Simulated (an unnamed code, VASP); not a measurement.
## Cross-check of SiCl4 between VASP and the unnamed code

One calculation is typed for both programs; each brings its own data sets. How far apart do they land? The cell is taken from a series of runs on this material, whose earlier steps may have relaxed, scaled, displaced or heated it; both programs get it as it stands.

Program: the unnamed code. Level of theory: plane waves, with VASP 6.6.1 beside it; HSE06 with D3(BJ). Results are calculated unless marked as measured.

### 1. Starting point

The cell holds 5 atoms: 1 Si and 4 Cl. Cell: a = 14.000 Å, b = 14.300 Å, c = 14.600 Å, α = 90.0°, β = 90.0°, γ = 90.0°. As first built, before any earlier steps moved the atoms or strained the cell (in the runner's words): one molecule of SiCl4 in a box of 14 x 14.3 x 14.6 A, bonds from typed starting values. Vacuum lies along a, b and c.

### 2. The unnamed code: single point, HSE06 with D3(BJ)

The unnamed code runs on its default PAW (the set named soft_2) files.

A single point takes one fixed geometry, so differences don't come from the geometry; what else differs is listed under the comparison.

The input, input.yaml:

```yaml
crystal:
  lattice:
    - [14.0, 0.0, 0.0]
    - [0.0, 14.3, 0.0]
    - [0.0, 0.0, 14.6]
  atoms:
    - { symbol: Si, position: [0.4664, 0.5001, 0.54543] }
    - { symbol: Cl, position: [0.46585, 0.49917, 0.406] }
    - { symbol: Cl, position: [0.60359, 0.49999, 0.59151] }
    - { symbol: Cl, position: [0.39851, 0.61688, 0.59129] }
    - { symbol: Cl, position: [0.3972, 0.38466, 0.59276] }
kpoints:
  mp_grid: { grid: [1, 1, 1] }
hamiltonian:
  xc: hse06
  dispersion: d3bj
scf:
  occupations: { method: fermi_dirac, width: 0.01 }
output:
  forces: true
```

On the command line:

```bash
$ dft run input.yaml --threads 4 --pin off --max-ram 8192MiB --backend cpu --events-out ev --progress --plain --runs-dir out
```

Numbers of over 12 decimals in the logs are rounded to 6 here.

What it wrote:

```text
Engine: dft, aarch64-unknown-linux-gnu
Pseudopotentials: kind: paw
Pseudopotential: Si, paw, valence charge 4, recommended cutoff 420 eV (normal), Si.paw
Pseudopotential: Cl, paw, valence charge 7, recommended cutoff 420 eV (normal), Cl.paw
Functional definition: HSE06
  parameter a = 0.25
  parameter omega = 0.11/bohr
  exchange = pbe_x - a*pbe_x_sr(omega) + a*exact_x_sr(omega)
  correlation = pbe_c
Crystal: 5 atoms, lattice volume = 2922.920 Å³
Basis set: ecut = 420 eV, 57165 PW (Γ), exchange–correlation on 192×192×200 points (8 copies of the dense FFT grid, shifted against one another)
Bands: 21, of which v1, the nominal top of the filled ones, is band 16 counted from 1 (15 counted from 0)
Symmetry: 1 space group operations
Space group: P1 (ITA 1), of the structure as read, at distance tolerance 1.4e-4 Å
k-points: 1
Non-local potential: Si, projectors of the file, l = 0: 2, l = 1: 2, l = 2: 2
Non-local potential: Cl, projectors of the file, l = 0: 2, l = 1: 2, l = 2: 2
PAW form: soft (Blöchl's): semilocal exchange-correlation on the pseudo side does not see the compensation charge
PAW frozen core: Si, regenerated for the run's functional, and the local potential with it (the file was generated under x = pbe(κ = 0.804, μ = 0.219515), c = pbe(β = 0.066725))
PAW frozen core: Cl, regenerated for the run's functional, and the local potential with it (the file was generated under x = pbe(κ = 0.804, μ = 0.219515), c = pbe(β = 0.066725))
PAW one-centre angular grid: Si, 110 points (default); XC on 64 Gauss nodes
PAW one-centre angular grid: Cl, 110 points (default); XC on 64 Gauss nodes
Initial density: superposition of atomic densities (neutral atoms: chi_scale 0, normalization atom), corrected by the library's trained network
Initial wavefunctions: pseudopotential atomic-orbital guess
Functional: x = pbe(κ = 0.804, μ = 0.219515), c = pbe(β = 0.066725), warm-up for x = pbe(κ = 0.804, μ = 0.219515) + 0.25 (exact − pbe) at short range (hse, ω = 0.207870 Å⁻¹), c = pbe(β = 0.066725); HSE06 as pw.x's `hse` composes it (authors' and Libxc's form: `xc: wpbeh`)
SCF iter   1: F=—  HF=-4960.225265 eV  |F-HF|=—  |Δ(HF+E_count)|=         —  Δρ=2.78e-4  dr2=5.60e-3  ethr=1.77e-3  ⟨swp⟩=14.0  Hψ=117  notcnv=0
preconditioner: auto → none  [insulator: Δε(μ)=6.129 eV  Ē_g=8.792 eV  σ=0.010 eV  W_gap=1.00  n_scr=92 (ndim 8)  ℏωp=3.4 eV  f_vac=0.908  D(μ)=0.00/eV (n_scr^D=0)]
SCF iter   2: F=—  HF=-4960.224577 eV  |F-HF|=—  |Δ(HF+E_count)|=   6.89e-4  Δρ=1.68e-4  dr2=1.44e-3  ethr=1.75e-5  ⟨swp⟩=4.0  Hψ=63  notcnv=0  defer=5
iter 3 solved again at ethr=3.60e-7 eV; its pass at ethr=4.51e-6 eV (dr2=1.15e-4 eV) is discarded
SCF iter   3: F=-4960.225615 eV  HF=-4960.224680 eV  |F-HF|=9.35e-4  |Δ(HF+E_count)|=   1.04e-4  Δρ=6.28e-5  dr2=1.11e-4  ethr=3.60e-7  ⟨swp⟩=3.0  Hψ=106  notcnv=0
SCF 1 stopped early in 3 iterations: F = -4960.225615 eV  dr2 = 1.11e-4
  greatest PAW one-centre occupation: 0.911 electrons in one spin orbital (limit 2), on the Cl atom at site 3 (counted from 0), in its partial waves of l = 0
Initial density: handed on by an earlier stage of this run
Initial wavefunctions: those handed on with the density
Functional: x = pbe(κ = 0.804, μ = 0.219515) + 0.25 (exact − pbe) at short range (hse, ω = 0.207870 Å⁻¹), c = pbe(β = 0.066725); HSE06 as pw.x's `hse` composes it (authors' and Libxc's form: `xc: wpbeh`)
Exchange kernel: α = 0.2500, screened, ω = 0.2079 Å⁻¹, Wigner–Seitz truncation, v(0) = 1020.6260 eV·Å³, q-mesh 1×1×1, nearest image of the exchange supercell L = 14.00 Å, pair-density grid 60×60×60, without the augmentation charges, whose exchange is taken in its separable form (sized by the pseudopotential files, 96×96×100 at the most)
Frozen-core exchange: fock
SCF iter   1: F=—  HF=-4963.511292 eV  |F-HF|=—  |Δ(HF+E_count)|=         —  Δρ=7.95e-4  dr2=2.38e-2  ethr=3.47e-6  ⟨swp⟩=15.0  Hψ=133  notcnv=0
preconditioner: auto → none  [insulator: Δε(μ)=7.765 eV  Ē_g=10.365 eV  σ=0.010 eV  W_gap=1.00  n_scr=92 (ndim 8)  ℏωp=3.4 eV  f_vac=0.909  D(μ)=0.00/eV (n_scr^D=0)]
SCF iter   2: F=—  HF=-4963.504836 eV  |F-HF|=—  |Δ(HF+E_count)|=   6.46e-3  Δρ=3.76e-4  dr2=4.11e-3  ethr=3.47e-6  ⟨swp⟩=7.0  Hψ=89  notcnv=0  defer=3
SCF iter   3: F=—  HF=-4963.509478 eV  |F-HF|=—  |Δ(HF+E_count)|=   4.64e-3  Δρ=2.20e-4  dr2=9.90e-4  ethr=3.47e-6  ⟨swp⟩=7.0  Hψ=73  notcnv=0
SCF iter   4: F=—  HF=-4963.509303 eV  |F-HF|=—  |Δ(HF+E_count)|=   1.75e-4  Δρ=7.29e-5  dr2=1.53e-4  ethr=2.97e-6  ⟨swp⟩=6.0  Hψ=47  notcnv=0
SCF iter   5: F=—  HF=-4963.509316 eV  |F-HF|=—  |Δ(HF+E_count)|=   1.33e-5  Δρ=1.27e-5  dr2=2.69e-5  ethr=3.58e-7  ⟨swp⟩=6.0  Hψ=59  notcnv=0
SCF iter   6: F=—  HF=-4963.509462 eV  |F-HF|=—  |Δ(HF+E_count)|=   1.46e-4  Δρ=2.19e-5  dr2=3.41e-5  ethr=9.31e-9  ⟨swp⟩=5.0  Hψ=73  notcnv=0
SCF iter   7: F=-4963.509452 eV  HF=-4963.509452 eV  |F-HF|=6.50e-7  |Δ(HF+E_count)|=   1.07e-5  Δρ=2.77e-6  dr2=1.22e-6  ethr=9.31e-9  ⟨swp⟩=4.0  Hψ=58  notcnv=0
SCF 2 stopped early in 7 iterations: F = -4963.509452 eV  dr2 = 1.22e-6
  Residual-converged pass: ⟨swp⟩=3.0  Hψ=50  notcnv=0  max |occ|·‖R‖ = 6.5e-6 eV (tolerance 6.7e-6 eV)  dr2=1.22e-6  dr2_onsite=7.25e-9  max |Δocc| = 0.0e0
  greatest PAW one-centre occupation: 0.920 electrons in one spin orbital (limit 2), on the Cl atom at site 3 (counted from 0), in its partial waves of l = 0
hybrid outer 1: dexx = +6.268e-3 eV, tail = 3.79e-6 eV
Exchange kernel: α = 0.2500, screened, ω = 0.2079 Å⁻¹, Wigner–Seitz truncation, v(0) = 1020.6260 eV·Å³, q-mesh 1×1×1, nearest image of the exchange supercell L = 14.00 Å, pair-density grid 60×60×60, without the augmentation charges, whose exchange is taken in its separable form (sized by the pseudopotential files, 96×96×100 at the most)
Frozen-core exchange: fock
SCF iter   1: F=—  HF=-4963.509423 eV  |F-HF|=—  |Δ(HF+E_count)|=         —  Δρ=3.16e-6  dr2=2.80e-7  ethr=5.93e-8  ⟨swp⟩=10.0  Hψ=76  notcnv=0
preconditioner: auto → none  [insulator: Δε(μ)=7.728 eV  Ē_g=10.340 eV  σ=0.010 eV  W_gap=1.00  n_scr=92 (ndim 8)  ℏωp=3.4 eV  f_vac=0.912  D(μ)=0.00/eV (n_scr^D=0)]
SCF iter   2: F=—  HF=-4963.509423 eV  |F-HF|=—  |Δ(HF+E_count)|=   5.74e-8  Δρ=1.70e-6  dr2=6.66e-8  ethr=7.23e-10  ⟨swp⟩=3.0  Hψ=50  notcnv=0
SCF iter   3: F=-4963.509423 eV  HF=-4963.509423 eV  |F-HF|=1.81e-9  |Δ(HF+E_count)|=   3.13e-8  Δρ=3.16e-7  dr2=2.83e-9  ethr=1.84e-10  ⟨swp⟩=5.0  Hψ=45  notcnv=0
SCF 3 converged in 3 iterations: F = -4963.509423 eV  dr2 = 2.83e-9
  Residual-converged pass: ⟨swp⟩=4.0  Hψ=62  notcnv=0  max |occ|·‖R‖ = 4.1e-7 eV (tolerance 7.0e-7 eV)  dr2=3.29e-9  dr2_onsite=9.05e-11  max |Δocc| = 0.0e0
hybrid outer 2: dexx = +5.966e-8 eV, tail = 6.39e-9 eV, Δε = 9.78e-4 eV (about 4.41e-5 eV left of the loop's levels), ΔF = 6.88e-3 eV/Å (tail 7.80e-4)
hybrid SCF converged: 2 outer / 10 inner (+3 warm-up), last move |dexx| = 5.97e-8 eV, tail = 6.39e-9 eV
Stability not checked: this state was not tested for a lower state beside it, because the functional holds exact exchange (a hybrid, or Hartree-Fock), whose exchange loop this test does not read (fock_operator; see scf.lower_state_search)
Free energy (F): -4963.509423 eV
Frozen-core exchange: fock
Harris-Foulkes:  -4963.509423 eV  (|F-HF|=1.81e-9)
Internal energy: -4963.509423 eV  (E = F + TS)
E sigma→0 (E₀):  -4963.509423 eV
Fermi energy:    -4.924098 eV
--- Per-component energies (eV) ---
  E_band       = -437.006332
  E_kinetic    = 685.118730
  E_local      = -4891.743545  (includes V_loc(G=0)·N_el)
  E_nonlocal   = 136.363492
  E_hartree    = 2099.949987
  E_xc         = -387.828618
  E_vxc        = -425.777936  (∫ρ·V_xc dr)
  E_exx        = -66.837676  (= α·E_x^exact, valence–valence)
  E_paw        = -3180.333691  (= ΣΔE_a)
  E_vpaw       = -7.191464  (= ΣTr[D̂ρ^β])
  E_aug_tail   = 0.000367  (compensation charges beyond the density's cutoff)
  E_ewald      = 642.501270
  E_disp       = -0.196025  (pairwise vdW)
  E_core_change = -0.503716  (= ΣΔE_core)
  E_smearing   = -0.000000  (= −TS)
  E_closure    = 0.000002  (closes the sum)
  Σ components = -4963.509423   (vs F -4963.509423, Δ=0.00e0)
--- Forces (eV/Å), atoms counted from 1 ---
  atom   1  Si    -0.00870820     0.00583792    -0.01590187
  atom   2  Cl     0.00661393     0.00081094     0.34734592
  atom   3  Cl    -0.32241943    -0.00736226    -0.11280257
  atom   4  Cl     0.15526031    -0.26697187    -0.10746157
  atom   5  Cl     0.16924749     0.26764311    -0.11115383
  max |Σ_I F_I| component: 4.22e-5 eV/Å
--- Band table (eV) ---
  k-point 0: bands = [... 12 lower, -9.5773, -8.7975, -8.7947, -8.7925, -1.0645]
  guard bands above this table: 4 of the run's 21 bands. The solve was not asked for them (output.publish_guard_bands: true or output.eigenvalues: true publishes all)
```

Wall time 11 s (4 threads of Arm Neoverse V2, shared host); peak memory 1.9 GiB.

### 3. VASP: single point, HSE06 with D3(BJ)

The same cell, functional, mesh and smearing now go to VASP, with its own data sets.

Lines of VASP's logs that name or quote its potential files are left out.

The run reads the wave functions of an earlier VASP run, which isn't shown here.

The input, INCAR:

```
SYSTEM = SiCl4
PREC = Accurate
ENCUT = 540
EDIFF = 1E-06
NELM = 100
ISMEAR = -1
SIGMA = 0.01
LREAL = .FALSE.
ALGO = Normal
LHFCALC = .TRUE.
AEXX = 0.25
GGA = PE
HFSCREEN = 0.208
IVDW = 12
VDW_S6 = 1
VDW_S8 = 2.31
VDW_A1 = 0.383
VDW_A2 = 5.685
LASPH = .TRUE.
NBANDS = 22
PRECFOCK = Fast
LORBIT = 11
LWAVE = .FALSE.
LCHARG = .FALSE.
ISIF = 2
```

The input, POSCAR:

```
SiCl4
1.0
   14.0000000000      0.0000000000      0.0000000000
    0.0000000000     14.3000000000      0.0000000000
    0.0000000000      0.0000000000     14.6000000000
Si Cl
1 4
Direct
    0.4664000000      0.5001000000      0.5454300000
    0.4658500000      0.4991700000      0.4060000000
    0.6035900000      0.4999900000      0.5915100000
    0.3985100000      0.6168800000      0.5912900000
    0.3972000000      0.3846600000      0.5927600000
```

The input, KPOINTS:

```
Automatic mesh
0
Gamma
1 1 1
0 0 0
```

The projector-augmented-wave data sets are Si and Cl_h (PBE family, release 64).

On the command line:

```bash
$ export OMP_NUM_THREADS=3
$ mpirun -np 1 vasp_gam
```

What it wrote:

```text
[banner, memory and clock lines left out]
running    1 mpi-ranks, on    1 nodes
 distrk:  each k-point on    1 cores,    1 groups
 distr:  one band on    1 cores,    1 groups
 Offloading initialized ...    1 GPUs detected
 POSCAR found type information on POSCAR SiCl
 POSCAR found :  2 types and       5 ions
 LDA part: xc-table for (Slater+PW92), standard interpolation
 found WAVECAR, reading the header
 POSCAR, INCAR and KPOINTS ok, starting setup
 FFT: planning ... GRIDC
 FFT: planning ... GRID_SOFT
 FFT: planning ... GRID
 reading WAVECAR
 the WAVECAR file was read successfully
 initial charge from wavefunction
 entering main loop
       N       E                     dE             d eps       ncg     rms          rms(c)
DAV:   1    -0.234735995416E+02   -0.23474E+02   -0.58584E-01    56   0.553E+00    0.347E+00
DAV:   2    -0.234774881992E+02   -0.38887E-02   -0.47982E-02    56   0.127E+00    0.239E+00
DAV:   3    -0.234758673154E+02    0.16209E-02   -0.43394E-03    56   0.389E-01    0.145E+00
DAV:   4    -0.234755574022E+02    0.30991E-03   -0.76274E-04    44   0.154E-01    0.836E-01
DAV:   5    -0.234753891998E+02    0.16820E-03   -0.59482E-05    56   0.567E-02    0.480E-01
DAV:   6    -0.234753219027E+02    0.67297E-04   -0.49431E-05    56   0.430E-02    0.273E-01
DAV:   7    -0.234753007730E+02    0.21130E-04   -0.14544E-05    56   0.235E-02    0.154E-01
DAV:   8    -0.234752948329E+02    0.59400E-05   -0.20416E-06    48   0.906E-03    0.885E-02
DAV:   9    -0.234752951816E+02   -0.34865E-06   -0.97678E-07    40   0.627E-03
   1 F= -.23671314E+02 E0= -.23671314E+02  d E =-.118065E-11
```

OUTCAR, selected parts (step 3):

```text
ion  position               nearest neighbor table
   1  0.466  0.500  0.545-   4 2.03   5 2.03   3 2.04   2 2.04
   2  0.466  0.499  0.406-   1 2.04
   3  0.604  0.500  0.592-   1 2.04
   4  0.399  0.617  0.591-   1 2.03
   5  0.397  0.385  0.593-   1 2.03

  LATTYP: Found a simple orthorhombic cell.
 ALAT       =    14.0000000000
 B/A-ratio  =     1.0214285714
 C/A-ratio  =     1.0428571429

 Subroutine GETGRP returns: Found  1 space group operations
 (whereof  1 operations were pure point group operations)

The static configuration has the point symmetry C_1 .

 Found      1 irreducible k-points:

   k-points           NKPTS =      1   k-points in BZ     NKDIM =      1   number of bands    NBANDS=     22

   dimension x,y,z NGX =   108 NGY =  108 NGZ =  112
   dimension x,y,z NGXF=   216 NGYF=  216 NGZF=  224

   ENCUT  =  540.0 eV  39.69 Ry    6.30 a.u.  26.53 27.10 27.66*2*pi/ulx,y,z

   NELECT =      32.0000    total number of electrons

 k-points in reciprocal lattice and weights: Automatic mesh
   0.00000000  0.00000000  0.00000000       1.000

  exchange ACFDT corr.  =         0.00000000  see jH, gK, PRB 81, 115126

 average (electrostatic) potential at core
       1 -92.8171       2-151.0835       3-151.0917       4-151.0844       5-151.0888

 E-fermi :  -8.5488

 k-point     1 :       0.0000    0.0000    0.0000
  band No.  band energies     occupation
    ...
     12      -9.6081      2.00000
     13      -9.6062      2.00000
     14      -8.8318      2.00000
     15      -8.8290      2.00000
     16      -8.8268      2.00000
     17      -1.0797      0.00000
     18      -0.0826      0.00000
     19       0.1684      0.00000
     20       0.1790      0.00000
     21       0.1886      0.00000
    ...

 Edisp (eV)   -0.19602

  Total      -1.05921    -1.01959    -1.07757    -0.02048    -0.00045    -0.00984
  in kB      -0.58060    -0.55888    -0.59066    -0.01123    -0.00025    -0.00539
  external pressure =       -0.58 kB  Pullay stress =        0.00 kB

  energy-cutoff  :      540.00
  volume of cell :     2922.92
      direct lattice vectors                 reciprocal lattice vectors
    14.000000000  0.000000000  0.000000000     0.071428571  0.000000000  0.000000000
     0.000000000 14.300000000  0.000000000     0.000000000  0.069930070  0.000000000
     0.000000000  0.000000000 14.600000000     0.000000000  0.000000000  0.068493151

 POSITION                                       TOTAL-FORCE (eV/Angst)
 -----------------------------------------------------------------------------------
      6.52960      7.15143      7.96328        -0.008748      0.005892     -0.015916
      6.52190      7.13813      5.92760         0.005917      0.001927      0.391928
      8.45026      7.14986      8.63605        -0.364202     -0.007390     -0.127784
      5.57914      8.82138      8.63283         0.176424     -0.304279     -0.122510
      5.56080      5.50064      8.65430         0.190608      0.303850     -0.125719
 -----------------------------------------------------------------------------------
    total drift:                               -0.000333      0.000297      0.000650

  FREE ENERGIE OF THE ION-ELECTRON SYSTEM (eV)
  ---------------------------------------------------
  free  energy   TOTEN  =       -23.6713138986 eV

  energy  without entropy=      -23.6713138986  energy(sigma->0) =      -23.67131390

 total charge
# of ion       s       p       d       tot
------------------------------------------
    1        0.676   0.849   0.000   1.525
    2        1.129   2.225   0.000   3.355
    3        1.129   2.226   0.000   3.355
    4        1.129   2.226   0.000   3.355
    5        1.129   2.226   0.000   3.355
--------------------------------------------------
tot          5.193   9.751   0.000  14.944
```

### 4. Side by side

Known differences besides the potentials themselves: exact exchange at q = 0 is treated differently, which shows on coarse meshes; VASP keeps PBE cores, the unnamed code makes them for the functional; the cutoff is 420 eV in the unnamed code and 540 eV in VASP; VASP takes a coarser grid for exact exchange (PRECFOCK = Fast). Total energies have different zeros and are not compared.

Both answers:

```tsv
quantity	unnamed code	VASP	difference
gap on the k mesh (eV)	7.728	7.747	-0.019
```

Forces (eV/Å; atoms numbered as in POSCAR):

```tsv
atom	unnamed code x, y, z	VASP x, y, z
Si1	-0.009, 0.006, -0.016	-0.009, 0.006, -0.016
Cl2	0.007, 0.001, 0.347	0.006, 0.002, 0.392
Cl3	-0.322, -0.007, -0.113	-0.364, -0.007, -0.128
Cl4	0.155, -0.267, -0.107	0.176, -0.304, -0.123
Cl5	0.169, 0.268, -0.111	0.191, 0.304, -0.126
```

The forces differ by 23 meV/Å r.m.s., which is 11.7 % of the r.m.s. force of 0.198 eV/Å (both taken over all components).

### 5. What came out

```
r.m.s. force difference (single point, HSE06 with D3(BJ)) : 23 meV/Å
```

In words: The r.m.s. force difference is 23 meV/Å (single point, HSE06 with D3(BJ)), beyond the 12 meV/Å picked in this series as the mark of a large difference. What causes the difference of the single point, HSE06 with D3(BJ) pair stays open here. How closely two codes agree says nothing of how well the functional describes the real material.

[Lines on the potential files, build, host, timing and source positions are cut from VASP's logs without a mark.]

[Logs are printed without paths, hosts, clocks, repeated set-up lines and the standing remarks that a program may print on its own settings, such as how far it seeks lower states.]

[Hosts, paths, dates, database ids (printed as entryN), source tags and the programs' standing remarks are cut or masked in the printed files.]

[VASP runs that did not converge can be left out without a line of their own.]
